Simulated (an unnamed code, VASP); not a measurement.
# Two plane-wave programs on Mg2SiO4

```
CELL_PARAMETERS angstrom
4.75600 0.00000 0.00000
0.00000 5.98000 0.00000
0.00000 0.00000 26.64766
ATOMIC_POSITIONS crystal
Mg 0.00000 0.00000 0.40424
Mg 0.50922 0.00862 0.59603
Mg 0.00000 0.50000 0.40424
Mg 0.50922 0.49138 0.59603
Mg 0.99713 0.25000 0.51129
Mg 0.48985 0.75000 0.48862
Mg 0.04633 0.75000 0.66537
Mg 0.50850 0.25000 0.31898
Si 0.42650 0.25000 0.44025
Si 0.92484 0.75000 0.55725
Si 0.57350 0.75000 0.36824
Si 0.08528 0.25000 0.63411
O 0.76590 0.25000 0.43933
O 0.26518 0.75000 0.56147
O 0.23410 0.75000 0.36916
O 0.74880 0.25000 0.62808
O 0.23390 0.25000 0.57645
O 0.72160 0.75000 0.42450
O 0.76735 0.75000 0.61430
O 0.27840 0.25000 0.38398
O 0.27750 0.03310 0.46671
O 0.77617 0.96867 0.53143
O 0.72250 0.53310 0.34177
O 0.22478 0.47371 0.65983
O 0.72250 0.96690 0.34177
O 0.22478 0.02629 0.65983
O 0.27750 0.46690 0.46671
O 0.77617 0.53133 0.53143
```

Alike in both runs: functional PBE; dispersion D3(BJ); k mesh 4 × 3 × 1; occupations gaussian, width 0.02 eV; no spin polarisation.

The unnamed code relaxed the structure, and its values are those at the end. VASP's run is a single point on that final structure, the one shown.

|  | VASP | unnamed code |
| --- | --- | --- |
| version | VASP 6.6.1 | unnamed code |
| potentials or method | VASP PAW PBE potentials, release 64 (Mg, Si, O) | scalar-relativistic, plane waves, PAW |
| plane-wave cutoff (eV) | 520 | 420 |
| valence electrons in the cell | 128 | 192 |

VASP gave:

| Quantity | Value |
| --- | --- |
| gap on the k mesh at the Fermi level (eV) | 1.84 |
| least direct gap on the mesh (eV) | 1.94 |
| rms of the force components (eV/Å) | 0.597 |
| dispersion energy (meV/atom) | -178.8 |

Estimate the unnamed code's values.

gap on the k mesh at the Fermi level (eV): 1.89; least direct gap on the mesh (eV): 1.99; rms of the force components (eV/Å): 0.583; dispersion energy (meV/atom): -178.8.

The two sets of potentials don't hold the same shells in valence. The unnamed code warned: «xc_potential_rough_in_thin_density».

As with any semilocal functional, this PBE gap is likely too small.

How long it took:

- unnamed code: 63 s of wall time on 8 threads of an Arm Neoverse V1, started by `dft run input.yaml --threads 8 --pin off --max-ram 12288MiB --backend cpu --events-out ev --progress --plain --runs-dir out`.

Each run was timed once on a host shared with other jobs, which can slow it. The unnamed code's time covers its whole relaxation, of 8 steps. The unnamed code was a development build.
